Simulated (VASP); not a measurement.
```yaml
crystal:
  lattice:
    - [3.91474, 0.00000, 0.00000]
    - [0.00000, 3.91474, 0.00000]
    - [0.00000, 0.00000, 3.91474]
  atoms:
    - { symbol: Sr, position: [0.50000, 0.50000, 0.50000] }
    - { symbol: Ti, position: [0.00000, 0.00000, 0.00000] }
    - { symbol: O, position: [0.50000, 0.00000, 0.00000] }
    - { symbol: O, position: [0.00000, 0.50000, 0.00000] }
    - { symbol: O, position: [0.00000, 0.00000, 0.50000] }
```

Computed with PBE GGA with D3 dispersion (Becke-Johnson damping), VASP's PBE PAW potentials (set 64) (plane waves; VASP 6.6.1). Settings: 520 eV cut-off, 6×6×6 Γ-centred mesh, tetrahedra with Blöchl corrections, potentials Sr_sv Ti_sv O.

**Question.** Tabulate the total density of states (states/eV per cell) against energy (eV; zero at the valence-band maximum or, without a gap, the Fermi level).

**Answer.** 
```
E (eV)  DOS (states/eV)
------  ---------------
-9.91              0.00
-9.67              0.00
-9.43              0.00
-9.19              0.00
-8.83              0.00
-8.59              0.00
-8.35              0.00
-8.11              0.00
-7.87              0.00
-7.63              0.00
-7.27              0.00
-7.03              0.00
-6.79              0.00
-6.55              0.00
-6.31              0.00
-6.07              0.00
-5.83              0.00
-5.47              0.00
-5.23              0.00
-4.99              0.00
-4.75              0.00
-4.51              0.88
-4.27              4.67
-3.91              4.55
-3.67              4.45
-3.43              4.71
-3.19              5.17
-2.95              8.73
-2.71              3.30
-2.47              2.48
-2.11              2.73
-1.87              3.69
-1.63              1.24
-1.39              3.15
-1.15              7.21
-0.91              6.68
-0.67              3.86
-0.31              2.57
-0.07              0.66
0.17               0.00
0.41               0.00
0.65               0.00
0.89               0.00
1.25               0.00
1.49               0.00
1.73               0.00
1.97               0.20
2.21               0.73
2.45               1.57
2.69               1.77
3.05               2.02
3.29               2.69
3.53               5.24
3.77               5.62
4.01               3.29
4.25               1.21
4.61               0.77
4.85               1.01
5.09               1.25
5.33               1.22
```
Within 2 eV below the valence-band maximum the largest weight inside VASP's projection spheres is O p.

The structure comes from a measured SrTiO3 entry (Pm-3m) of the Crystallography Open Database, whose conditions weren't checked. It was relaxed first.
